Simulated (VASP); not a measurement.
Calculation: PBE GGA, VASP's PBE PAW potentials (set 64) (plane waves; VASP).

A VASP calculation is set up with these files.

### POSCAR
```
HfO2
1
   -0.0000000000     2.5362095691     2.5362095691
    2.5362095691     0.0000000000     2.5362095691
    2.5362095691     2.5362095691    -0.0000000000
Hf O
1 2
Direct
  0.0000000000   0.0000000000   0.0000000000
  0.2500000000   0.2500000000   0.2500000000
  0.7500000000   0.7500000000   0.7500000000
```

**INCAR**
```
SYSTEM  =  HfO2
PREC  =  Accurate; ENCUT  =  520; LREAL  =  .FALSE.
LASPH  =  .TRUE.
EDIFF  =  1E-6; NELM  =  100; ALGO  =  Normal
LMAXMIX  =  6
ISMEAR  =  0; SIGMA  =  0.05
GGA  =  PE
IBRION  =  2; NSW  =  60; ISIF  =  3
EDIFFG  =  -0.02
LWAVE  =  .FALSE.; LCHARG  =  .FALSE.
```

File KPOINTS:
```
Automatic mesh
0
Gamma
7 7 7
0 0 0
```

POTCAR, in this order: Hf_pv O (PBE.64 set). Program: vasp_std.

What VASP printed:

OSZICAR:
```
       N       E                     dE             d eps       ncg     rms          rms(c)
DAV:   1     0.101092706743E+03    0.10109E+03   -0.13070E+04   600   0.145E+03
DAV:   2    -0.322207897922E+02   -0.13331E+03   -0.13092E+03   768   0.324E+02
DAV:   3    -0.360070390797E+02   -0.37862E+01   -0.37832E+01   761   0.537E+01
DAV:   4    -0.360279625719E+02   -0.20923E-01   -0.20921E-01   740   0.438E+00
DAV:   5    -0.360281371033E+02   -0.17453E-03   -0.17453E-03   782   0.361E-01    0.481E+01
DAV:   6    -0.303821529823E+02    0.56460E+01   -0.30229E+01   677   0.388E+01    0.431E+01
DAV:   7    -0.302842582094E+02    0.97895E-01   -0.74768E-01   733   0.807E+00    0.290E+01
DAV:   8    -0.302593267555E+02    0.24931E-01   -0.23161E-01   761   0.506E+00    0.590E+00
DAV:   9    -0.302481829706E+02    0.11144E-01   -0.43346E-02   719   0.189E+00    0.167E+00
DAV:  10    -0.302482634908E+02   -0.80520E-04   -0.45021E-03   779   0.531E-01    0.308E-01
DAV:  11    -0.302482342743E+02    0.29216E-04   -0.28799E-04   712   0.144E-01    0.217E-01
DAV:  12    -0.302482455006E+02   -0.11226E-04   -0.52251E-05   783   0.548E-02    0.541E-02
DAV:  13    -0.302482463528E+02   -0.85221E-06   -0.23382E-06   690   0.121E-02
   1 F= -.30248246E+02 E0= -.30248246E+02  d E =-.302482E+02
```

### OUTCAR
```
------------------------ aborting loop because EDIFF is reached ----------------------------------------
  FORCE on cell =-STRESS in cart. coord.  units (eV):
  Direction    XX          YY          ZZ          XY          YZ          ZX
  --------------------------------------------------------------------------------------
  Total        0.0005322      0.0005322      0.0005322     -0.0000000      0.0000000      0.0000000
  in kB        0.0261318      0.0261318      0.0261318     -0.0000000      0.0000000      0.0000000
  external PRESSURE =       0.0261318 kB  Pullay stress =       0.0000000 kB
  volume of cell :       32.63
      direct lattice vectors                 reciprocal lattice vectors
     0.000000000  2.536209569  2.536209569    -0.197144592  0.197144592  0.197144592
     2.536209569  0.000000000  2.536209569     0.197144592 -0.197144592  0.197144592
     2.536209569  2.536209569  0.000000000     0.197144592  0.197144592 -0.197144592
 POSITION                                       TOTAL-FORCE (eV/Angst)
 -----------------------------------------------------------------------------------
      0.00000      0.00000      0.00000         0.000000      0.000000     -0.000000
      1.26810      1.26810      1.26810        -0.000000     -0.000000      0.000000
      3.80431      3.80431      3.80431         0.000000      0.000000      0.000000
 -----------------------------------------------------------------------------------
    total drift:                                0.000000      0.000000      0.000000
  FREE ENERGIE OF THE ION-ELECTRON SYSTEM (eV)
  ---------------------------------------------------
  free  energy   TOTEN  =       -30.2482463528 eV

  energy  without entropy=      -30.2482463528  energy(sigma->0) =      -30.24824635

 reached required accuracy - stopping structural energy minimisation
```
(Selected blocks of OUTCAR.)

OUTCAR:
```
 val. band max:        4.1770478139   @ k =  -0.4286   0.4286   0.0000

 cond. band min:       8.1440605736   @ k =   0.0000   0.0000   0.0000


 Fermi energy:         4.3993939227

 k-point     1 :       0.0000    0.0000    0.0000
  band No.  band energies     occupation
      1     -25.4275      2.00000
      2     -25.4275      2.00000
      3     -25.4275      2.00000
      4     -14.4564      2.00000
      5     -11.4303      2.00000
      6      -1.0666      2.00000
      7      -1.0666      2.00000
      8      -1.0666      2.00000
      9       3.6610      2.00000
     10       3.6610      2.00000
     11       3.6610      2.00000
     12       8.1441      0.00000
     13       8.1441      0.00000
     14      10.0922      0.00000
     15      14.6708      0.00000

 k-point     2 :       0.1429    0.0000    0.0000
  band No.  band energies     occupation
      1     -25.5133      2.00000
      2     -25.4368      2.00000
      3     -25.4368      2.00000
      4     -14.1898      2.00000
      5     -11.6448      2.00000
      6      -0.8731      2.00000
      7      -0.8731      2.00000
      8      -0.5357      2.00000
      9       3.0844      2.00000
     10       3.3059      2.00000
     11       3.3059      2.00000
     12       8.5013      0.00000
     13       8.5013      0.00000
     14      10.8504      0.00000
     15      13.8245      0.00000

 k-point     3 :       0.2857    0.0000    0.0000
  band No.  band energies     occupation
      1     -25.6971      2.00000
      2     -25.4578      2.00000
      3     -25.4578      2.00000
      4     -13.6117      2.00000
      5     -12.0237      2.00000
      6      -0.4271      2.00000
      7      -0.4271      2.00000
      8       0.6036      2.00000
      9       2.0472      2.00000
     10       2.7348      2.00000
     11       2.7348      2.00000
     12       8.9263      0.00000
     13       8.9263      0.00000
     14      11.2492      0.00000
     15      13.6477      0.00000
...
```

Unless said otherwise, spin-orbit coupling is left out, though it shifts the bands of the heavy elements here.

The compound is HfO2 in the fluorite structure, the high-temperature cubic form, which is unstable at 0 K; the monoclinic form is the stable one. It was relaxed first. The start is the result of an earlier pass.
